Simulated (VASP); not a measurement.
A convergence study with VASP on WS2 (atoms displaced from the space group 194 structure): a few settings are varied, all else stays as given below, so the limit is that of these other settings. The cell's lengths are 1 % over those of the tabulated start and one atom is moved, so it is off equilibrium.

```
WS2
1.0
    1.59075    -2.75526     0.00000
    1.59075     2.75526     0.00000
    0.00000     0.00000    12.44320
W S
2 4
Direct
  0.33333   0.66667   0.25000
  0.66667   0.33333   0.75000
  0.33333   0.66667   0.87800
  0.66667   0.33333   0.37800
  0.66667   0.33333   0.12200
  0.35238   0.68571   0.62200
```

Level of theory: PBE GGA, VASP's PBE PAW potentials (set 64) (plane waves; VASP). The last row used: LREAL = Auto, 600 eV cut-off, 7×7×2 Γ-centred mesh, Gaussian smearing of 0.050 eV, potentials W_sv S.

```json
[
 {"setting": "ENCUT = 300, LREAL = .FALSE., PREC = Normal", "E (eV/atom)": "?", "pressure (GPa)": "-1.30", "largest force (eV/Å)": "0.725", "plane waves": "1320"},
 {"setting": "ENCUT = 400, LREAL = .FALSE., PREC = Normal", "E (eV/atom)": "-7.8724", "pressure (GPa)": "-0.80", "largest force (eV/Å)": "0.730", "plane waves": "2004"},
 {"setting": "ENCUT = 500, LREAL = .FALSE., PREC = Normal", "E (eV/atom)": "-7.8725", "pressure (GPa)": "-0.81", "largest force (eV/Å)": "0.731", "plane waves": "2786"},
 {"setting": "ENCUT = 600, LREAL = .FALSE., PREC = Normal", "E (eV/atom)": "-7.8729", "pressure (GPa)": "-0.76", "largest force (eV/Å)": "0.732", "plane waves": "3673"},
 {"setting": "ENCUT = 300, LREAL = .FALSE., PREC = Accurate", "E (eV/atom)": "-7.8693", "pressure (GPa)": "-1.31", "largest force (eV/Å)": "0.724", "plane waves": "1320"},
 {"setting": "ENCUT = 400, LREAL = .FALSE., PREC = Accurate", "E (eV/atom)": "-7.8724", "pressure (GPa)": "-0.79", "largest force (eV/Å)": "0.730", "plane waves": "2004"},
 {"setting": "ENCUT = 500, LREAL = .FALSE., PREC = Accurate", "E (eV/atom)": "-7.8725", "pressure (GPa)": "-0.81", "largest force (eV/Å)": "0.731", "plane waves": "2786"},
 {"setting": "ENCUT = 600, LREAL = .FALSE., PREC = Accurate", "E (eV/atom)": "-7.8729", "pressure (GPa)": "-0.76", "largest force (eV/Å)": "0.732", "plane waves": "3673"},
 {"setting": "ENCUT = 300, LREAL = Auto, PREC = Normal", "E (eV/atom)": "-7.8695", "pressure (GPa)": "-1.26", "largest force (eV/Å)": "0.729", "plane waves": "1320"},
 {"setting": "ENCUT = 400, LREAL = Auto, PREC = Normal", "E (eV/atom)": "-7.8724", "pressure (GPa)": "-0.77", "largest force (eV/Å)": "0.734", "plane waves": "2004"},
 {"setting": "ENCUT = 500, LREAL = Auto, PREC = Normal", "E (eV/atom)": "-7.8728", "pressure (GPa)": "-0.66", "largest force (eV/Å)": "0.727", "plane waves": "2786"},
 {"setting": "ENCUT = 600, LREAL = Auto, PREC = Normal", "E (eV/atom)": "-7.8733", "pressure (GPa)": "-0.85", "largest force (eV/Å)": "0.731", "plane waves": "3673"},
 {"setting": "ENCUT = 300, LREAL = Auto, PREC = Accurate", "E (eV/atom)": "-7.8695", "pressure (GPa)": "-1.30", "largest force (eV/Å)": "0.725", "plane waves": "1320"},
 {"setting": "ENCUT = 400, LREAL = Auto, PREC = Accurate", "E (eV/atom)": "-7.8728", "pressure (GPa)": "-0.79", "largest force (eV/Å)": "0.730", "plane waves": "2004"},
 {"setting": "ENCUT = 500, LREAL = Auto, PREC = Accurate", "E (eV/atom)": "-7.8730", "pressure (GPa)": "-0.80", "largest force (eV/Å)": "0.729", "plane waves": "2786"},
 {"setting": "ENCUT = 600, LREAL = Auto, PREC = Accurate", "E (eV/atom)": "-7.8730", "pressure (GPa)": "-0.76", "largest force (eV/Å)": "0.732", "plane waves": "3673"}
]
```

Question: Fill in the missing entries.

Answer: 
- ENCUT = 300, LREAL = .FALSE., PREC = Normal, E (eV/atom): -7.8692

Left out are rungs that failed or repeat a setting and relaxations that didn't move; long series are thinned to 24 rows.

The compound is WS2 in the 2H layered structure. The cell was not relaxed at this level, it is distorted from the ideal structure.
